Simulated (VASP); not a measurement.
Method: PBEsol GGA, VASP's PBE PAW potentials (set 64) (plane waves; VASP 6.6.1).

Input for VASP

File KPOINTS:
```
Automatic mesh
0
gamma
7 7 6
```

POSCAR:
```
SnS
1
    2.0201381689    -5.6498014341    -0.0000000000
    2.0201381689     5.6498014341     0.0000000000
    0.0000000000    -0.0000000000     4.0361540364
Sn S
2 2
Direct
  0.8772113035   0.1227886965   0.2500000000
  0.1227886965   0.8772113035   0.7500000000
  0.6482136360   0.3517863640   0.2500000000
  0.3517863640   0.6482136360   0.7500000000
```

### INCAR
```
SYSTEM = SnS
PREC = Accurate
ENCUT = 400
EDIFF = 1E-7
NELM = 100
ALGO = Normal
LREAL = .FALSE.
LASPH = .TRUE.
ISMEAR = -5
GGA = PS
LMAXMIX = 4
LWAVE = .FALSE.
LCHARG = .TRUE.
LORBIT = 11
NEDOS = 601
ISIF = 2
LEFG = .TRUE.
```

POTCAR, in this order: Sn_d S (PBE.64 set). Program: vasp_std.

What VASP printed:

### OSZICAR
```
       N       E                     dE             d eps       ncg     rms          rms(c)
DAV:   1     0.322576756722E+03    0.32258E+03   -0.17528E+04  3136   0.195E+03
DAV:   2     0.205225736263E+02   -0.30205E+03   -0.29883E+03  3232   0.473E+02
DAV:   3    -0.183623603678E+02   -0.38885E+02   -0.38702E+02  3960   0.158E+02
DAV:   4    -0.196589257668E+02   -0.12966E+01   -0.12958E+01  3464   0.327E+01
DAV:   5    -0.197038661224E+02   -0.44940E-01   -0.44935E-01  4512   0.589E+00    0.796E+00
DAV:   6    -0.191657929123E+02    0.53807E+00   -0.17444E+00  4040   0.830E+00    0.537E+00
DAV:   7    -0.191555541749E+02    0.10239E-01   -0.33275E-01  4112   0.301E+00    0.216E+00
DAV:   8    -0.191518415588E+02    0.37126E-02   -0.38507E-02  3816   0.147E+00    0.286E-01
DAV:   9    -0.191515335936E+02    0.30797E-03   -0.48561E-03  4024   0.495E-01    0.976E-02
DAV:  10    -0.191515723165E+02   -0.38723E-04   -0.38967E-04  3672   0.128E-01    0.597E-02
DAV:  11    -0.191515840259E+02   -0.11709E-04   -0.88343E-05  4680   0.689E-02    0.135E-02
DAV:  12    -0.191515841513E+02   -0.12541E-06   -0.73097E-06  3784   0.178E-02    0.414E-03
DAV:  13    -0.191515842619E+02   -0.11053E-06   -0.13235E-06  3648   0.649E-03    0.120E-03
DAV:  14    -0.191515842578E+02    0.40482E-08   -0.90828E-08  2432   0.264E-03
   1 F= -.19151584E+02 E0= -.19151584E+02  d E =0.000000E+00
```

**OUTCAR**
```
------------------------ aborting loop because EDIFF is reached ----------------------------------------
  FORCE on cell =-STRESS in cart. coord.  units (eV):
  Direction    XX          YY          ZZ          XY          YZ          ZX
  --------------------------------------------------------------------------------------
  Total       -0.0192341      0.0172883      0.0328715      0.0000000      0.0000000      0.0000000
  in kB       -0.3344801      0.3006435      0.5716349      0.0000000      0.0000000      0.0000000
  external PRESSURE =       0.1792661 kB  Pullay stress =       0.0000000 kB
  volume of cell :       92.13
      direct lattice vectors                 reciprocal lattice vectors
     2.020138169 -5.649801434  0.000000000     0.247507823 -0.088498685  0.000000000
     2.020138169  5.649801434  0.000000000     0.247507823  0.088498685  0.000000000
     0.000000000  0.000000000  4.036154036     0.000000000  0.000000000  0.247760613
  FREE ENERGIE OF THE ION-ELECTRON SYSTEM (eV)
  ---------------------------------------------------
  free  energy   TOTEN  =       -19.1515842578 eV

  energy  without entropy=      -19.1515842578  energy(sigma->0) =      -19.15158426

 total charge

# of ion       s       p       d       tot
------------------------------------------
    1        1.348   0.725  10.015  12.088
    2        1.348   0.725  10.015  12.088
    3        1.350   2.315   0.000   3.665
    4        1.350   2.315   0.000   3.665
--------------------------------------------------
tot          5.395   6.080  20.030  31.506

 Electric field gradients after diagonalization (V/A^2)
 (convention: |V_zz| > |V_xx| > |V_yy|)
----------------------------------------------------------------------
 ion       V_xx      V_yy      V_zz     asymmetry (V_yy - V_xx)/ V_zz
----------------------------------------------------------------------
   1      71.789    58.558  -130.347       0.102
   2      71.789    58.558  -130.347       0.102
   3       1.713     1.614    -3.327       0.030
   4       1.713     1.614    -3.327       0.030
```
(Selected blocks of OUTCAR.)

OUTCAR:
```
 val. band max:        6.9707343088   @ k =   0.2857   0.2857   0.0000

 cond. band min:       7.1702116416   @ k =   0.4286   0.4286   0.0000


 Fermi energy:         6.9741262442

 k-point     1 :       0.0000    0.0000    0.0000
  band No.  band energies     occupation
      1     -14.5631      2.00000
      2     -14.5576      2.00000
      3     -14.5333      2.00000
      4     -14.5326      2.00000
      5     -14.5301      2.00000
      6     -14.5279      2.00000
      7     -14.4940      2.00000
      8     -14.4840      2.00000
      9     -14.4801      2.00000
     10     -14.4359      2.00000
     11      -7.3717      2.00000
     12      -5.4086      2.00000
     13       0.7284      2.00000
     14       0.9030      2.00000
     15       1.9923      2.00000
     16       2.8122      2.00000
     17       3.1874      2.00000
     18       4.0575      2.00000
     19       4.6307      2.00000
     20       6.0573      2.00000
     21      10.1290      0.00000
     22      10.8132      0.00000
     23      10.9155      0.00000
     24      11.5521      0.00000

 k-point     2 :       0.1429    0.0000    0.0000
  band No.  band energies     occupation
      1     -14.5606      2.00000
      2     -14.5541      2.00000
      3     -14.5383      2.00000
      4     -14.5328      2.00000
      5     -14.5281      2.00000
      6     -14.5219      2.00000
      7     -14.4952      2.00000
      8     -14.4880      2.00000
      9     -14.4778      2.00000
     10     -14.4374      2.00000
     11      -7.2342      2.00000
     12      -5.4274      2.00000
     13       0.0792      2.00000
     14       1.0017      2.00000
     15       1.5015      2.00000
     16       2.9950      2.00000
     17       3.5585      2.00000
     18       4.7072      2.00000
     19       4.8866      2.00000
     20       6.0265      2.00000
     21       9.3680      0.00000
     22      10.5418      0.00000
     23      10.7517      0.00000
     24      11.4536      0.00000
...
```

Unless said otherwise, spin-orbit coupling is left out, though it shifts the bands of the heavy elements here.

The structure comes from a measured SnS entry (Cmcm) of the Crystallography Open Database, whose conditions weren't checked. It was relaxed first, which changed the volume by -7 %.
